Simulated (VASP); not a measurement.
Computed with LDA (Ceperley-Alder, Perdew-Zunger), VASP's LDA PAW potentials (set 64) (plane waves; VASP 6.6.1).

Input for VASP

### KPOINTS
```
Automatic mesh
0
Gamma
5 7 7
0 0 0
```

**POSCAR**
```
HgTe
1
    6.5600996391     0.0000000000     0.0000000000
    0.0000000000     4.6562998305     0.0000000000
    0.0000000000     0.0000000000     4.4810152798
Hg Te
2 2
Direct
  0.9958923196   0.0000000000   0.0000000000
  0.4958923196   0.5000000000   0.5000000000
  0.2541076804   0.0000000000   0.5000000000
  0.7541076804   0.5000000000   0.0000000000
```

### INCAR
```
SYSTEM = HgTe
PREC = Accurate; ENCUT = 500; LREAL = F
LASPH = T
EDIFF = 1E-6; NELM = 100; ALGO = Normal
LMAXMIX = 6
ISMEAR = 1; SIGMA = 0.1
IBRION = 2; NSW = 30; ISIF = 3
EDIFFG = -0.01
LWAVE = F; LCHARG = F
LATTICE_CONSTRAINTS = .FALSE. .FALSE. .TRUE.
```

POTCAR, in this order: Hg Te (LDA.64 set). Program: vasp_std.

Output of the run:

**OSZICAR**
```
       N       E                     dE             d eps       ncg     rms          rms(c)
DAV:   1     0.234790189652E+03    0.23479E+03   -0.15655E+04  2112   0.138E+03
DAV:   2     0.228611648538E+01   -0.23250E+03   -0.22633E+03  2360   0.314E+02
DAV:   3    -0.103286638535E+02   -0.12615E+02   -0.12512E+02  2484   0.732E+01
DAV:   4    -0.105022494060E+02   -0.17359E+00   -0.17350E+00  2730   0.802E+00
DAV:   5    -0.105039016237E+02   -0.16522E-02   -0.16521E-02  2562   0.811E-01    0.109E+01
DAV:   6    -0.100775974995E+02    0.42630E+00   -0.11444E+00  2292   0.125E+01    0.827E+00
DAV:   7    -0.100587391177E+02    0.18858E-01   -0.37464E-01  2214   0.369E+00    0.273E+00
DAV:   8    -0.100510238333E+02    0.77153E-02   -0.51181E-02  2292   0.243E+00    0.873E-01
DAV:   9    -0.100509006220E+02    0.12321E-03   -0.43376E-03  2388   0.688E-01    0.277E-01
DAV:  10    -0.100507578898E+02    0.14273E-03   -0.52560E-04  2444   0.228E-01    0.492E-02
DAV:  11    -0.100507607596E+02   -0.28698E-05   -0.23236E-04  2178   0.133E-01    0.523E-02
DAV:  12    -0.100507579443E+02    0.28153E-05   -0.13761E-05  2362   0.330E-02    0.461E-02
DAV:  13    -0.100507545403E+02    0.34039E-05   -0.12256E-05  2208   0.264E-02    0.197E-02
DAV:  14    -0.100507545898E+02   -0.49415E-07   -0.21984E-06  1386   0.118E-02
   1 F= -.10050755E+02 E0= -.10050723E+02  d E =-.100508E+02
```

### OUTCAR
```
------------------------ aborting loop because EDIFF is reached ----------------------------------------
  FORCE on cell =-STRESS in cart. coord.  units (eV):
  Direction    XX          YY          ZZ          XY          YZ          ZX
  --------------------------------------------------------------------------------------
  Total       -1.0066000     -1.4714354     -0.0356261      0.0000000      0.0000000      0.0000000
  in kB      -11.7825614    -17.2236020     -0.4170144      0.0000000      0.0000000      0.0000000
  external PRESSURE =      -9.8077259 kB  Pullay stress =       0.0000000 kB
  volume of cell :      136.88
      direct lattice vectors                 reciprocal lattice vectors
     6.560099639  0.000000000  0.000000000     0.152436709  0.000000000  0.000000000
     0.000000000  4.656299831  0.000000000     0.000000000  0.214762802  0.000000000
     0.000000000  0.000000000  4.481015280     0.000000000  0.000000000  0.223163711
 POSITION                                       TOTAL-FORCE (eV/Angst)
 -----------------------------------------------------------------------------------
      6.53315      0.00000      0.00000         0.003365     -0.000000      0.000000
      3.25310      2.32815      2.24051         0.003365      0.000000      0.000000
      1.66697      0.00000      2.24051        -0.003365     -0.000000     -0.000000
      4.94702      2.32815      0.00000        -0.003365     -0.000000     -0.000000
 -----------------------------------------------------------------------------------
    total drift:                                0.001291      0.000000     -0.000000
  FREE ENERGIE OF THE ION-ELECTRON SYSTEM (eV)
  ---------------------------------------------------
  free  energy   TOTEN  =       -10.0507545898 eV

  energy  without entropy=      -10.0506612194  energy(sigma->0) =      -10.05072347

 reached required accuracy - stopping structural energy minimisation
```
(Selected blocks of OUTCAR.)

The compound is HgTe in the zinc blende structure. This cell stands for a (110) film, as a periodic crystal without vacuum. It is stretched by 2 % along both in-plane axes (a and b). That a/b is slightly below the cubic crystal's √2 comes from the unstrained reference cell, which was already slightly off cubic, a numerical artefact and no property of zinc blende HgTe. Of the three axes only the third is free to relax, and the atoms may move too.
